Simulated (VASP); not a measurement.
A convergence study with VASP on Zr (hcp): one setting is varied, all else stays as given below, so the limit is that of these other settings.

```
Zr
1.0
    1.61500    -2.79726     0.00000
    1.61500     2.79726     0.00000
    0.00000     0.00000     5.15000
Zr
2
Cartesian
  1.61500   0.93242   1.28750
  1.61500  -0.93242   3.86250
```

These are PBEsol GGA, VASP's PBE PAW potentials (set 64) (plane waves; VASP) values and carry that method's errors. The tightest run used: 550 eV cut-off, 23×23×12 Γ-centred mesh, first-order Methfessel-Paxton smearing of 0.10 eV, potentials Zr_sv.

Task: The settings run are 1×1×1 mesh; 2×2×1 mesh; 3×3×2 mesh; 4×4×2 mesh; 5×5×3 mesh; 6×6×3 mesh; 7×7×4 mesh; 8×8×4 mesh; 9×9×5 mesh; 10×10×5 mesh; 11×11×6 mesh; 12×12×6 mesh; 13×13×7 mesh; 14×14×7 mesh; 15×15×8 mesh; 16×16×9 mesh; 17×17×9 mesh; 18×18×10 mesh; 19×19×10 mesh; 20×20×11 mesh; 21×21×11 mesh; 22×22×12 mesh; 23×23×12 mesh. From which on does the stress (every component) stay within 0.5 GPa of the tightest run?

Result: From 10×10×5 mesh on: it is off by 0.34 there and by no more than 0.5 in any finer run, while 9×9×5 mesh is off by 0.53.
```
setting        E (eV/atom)  pressure (GPa)  irreducible k-points  difference judged (GPa)
-------------  -----------  --------------  --------------------  -----------------------
1×1×1 mesh         -7.6883           39.69                     1                    74.81
2×2×1 mesh         -9.4560           -7.00                     2                    33.10
3×3×2 mesh         -9.1176           -4.02                     6                     1.60
4×4×2 mesh         -9.0361           -2.39                     8                     1.86
5×5×3 mesh         -9.0720           -2.92                    10                     0.99
6×6×3 mesh         -9.0363           -2.77                    14                     0.77
7×7×4 mesh         -9.0693           -3.15                    24                     0.30
8×8×4 mesh         -9.0793           -2.84                    30                     0.48
9×9×5 mesh         -9.0751           -3.15                    36                     0.53
10×10×5 mesh       -9.0764           -3.31                    42                     0.34
11×11×6 mesh       -9.0740           -3.30                    64                     0.31
12×12×6 mesh       -9.0723           -3.13                    76                     0.11
13×13×7 mesh       -9.0721           -3.22                    84                     0.38
14×14×7 mesh       -9.0737           -3.21                    96                     0.29
15×15×8 mesh       -9.0732           -3.22                   135                     0.08
16×16×9 mesh       -9.0741           -3.20                   150                     0.02
17×17×9 mesh       -9.0735           -3.22                   165                     0.03
18×18×10 mesh      -9.0728           -3.21                   222                     0.01
19×19×10 mesh      -9.0729           -3.23                   240                     0.03
20×20×11 mesh      -9.0735           -3.20                   264                     0.03
21×21×11 mesh      -9.0733           -3.19                   288                     0.07
22×22×12 mesh      -9.0736           -3.21                   364                     0.04
23×23×12 mesh      -9.0734           -3.21                   392                     0.00
```

The compound is Zr in the hcp structure. The cell was not relaxed at this level.
